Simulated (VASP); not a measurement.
A convergence study with VASP on Ca (fcc): one setting is varied, all else stays as given below, so the limit is that of these other settings. The cell's lengths are 1 % over those of the tabulated start, so it is off equilibrium.

```xyz
1
Lattice="0.0000 2.8179 2.8179 2.8179 0.0000 2.8179 2.8179 2.8179 0.0000" Properties=species:S:1:pos:R:3 pbc="T T T"
Ca     0.0000     0.0000     0.0000
```

Computed with PBE GGA, VASP's PBE PAW potentials (set 64) (plane waves; VASP). The tightest run used: 1000 eV cut-off, 13×13×13 Γ-centred mesh, first-order Methfessel-Paxton smearing of 0.10 eV, potentials Ca_sv.

The reference is ENCUT = 1000, which took about 50 core-seconds. Times come from single runs on busy shared machines, so they are rough: good to a factor of about 2.

### Question
Of the settings ENCUT = 150; ENCUT = 200; ENCUT = 250; ENCUT = 300; ENCUT = 350; ENCUT = 400; ENCUT = 450; ENCUT = 500; ENCUT = 550; ENCUT = 600; ENCUT = 650; ENCUT = 700; ENCUT = 750; ENCUT = 800; ENCUT = 850; ENCUT = 1000, which is the lowest that keeps the difference from the reference in the stress, largest component (GPa) within 0.5 from there on, and what does it cost?

### Answer
ENCUT = 250; its cost over the reference is about 1/5.
```json
[
 {"setting": "ENCUT = 150", "difference in the stress, largest component (GPa)": "29.00", "cost over the reference": "about 1/10"},
 {"setting": "ENCUT = 200", "difference in the stress, largest component (GPa)": "3.21", "cost over the reference": "about 1/10"},
 {"setting": "ENCUT = 250", "difference in the stress, largest component (GPa)": "0.39", "cost over the reference": "about 1/5"},
 {"setting": "ENCUT = 300", "difference in the stress, largest component (GPa)": "0.18", "cost over the reference": "about 1/7"},
 {"setting": "ENCUT = 350", "difference in the stress, largest component (GPa)": "0.09", "cost over the reference": "about 1/4"},
 {"setting": "ENCUT = 400", "difference in the stress, largest component (GPa)": "0.03", "cost over the reference": "about 1/2"},
 {"setting": "ENCUT = 450", "difference in the stress, largest component (GPa)": "0.03", "cost over the reference": "about 1/2"},
 {"setting": "ENCUT = 500", "difference in the stress, largest component (GPa)": "0.03", "cost over the reference": "about 1/3"},
 {"setting": "ENCUT = 550", "difference in the stress, largest component (GPa)": "0.02", "cost over the reference": "within a factor of 2"},
 {"setting": "ENCUT = 600", "difference in the stress, largest component (GPa)": "0.01", "cost over the reference": "about 1/4"},
 {"setting": "ENCUT = 650", "difference in the stress, largest component (GPa)": "0.00", "cost over the reference": "about 1/2"},
 {"setting": "ENCUT = 700", "difference in the stress, largest component (GPa)": "0.00", "cost over the reference": "about 1/2"},
 {"setting": "ENCUT = 750", "difference in the stress, largest component (GPa)": "0.00", "cost over the reference": "within a factor of 2"},
 {"setting": "ENCUT = 800", "difference in the stress, largest component (GPa)": "0.00", "cost over the reference": "within a factor of 2"},
 {"setting": "ENCUT = 850", "difference in the stress, largest component (GPa)": "0.00", "cost over the reference": "within a factor of 2"},
 {"setting": "ENCUT = 1000", "difference in the stress, largest component (GPa)": "0.00", "cost over the reference": "reference"}
]
```

Left out are rungs that failed or repeat a setting and relaxations that didn't move; long series are thinned to 24 rows.

The compound is Ca in the fcc structure. The cell was not relaxed at this level.
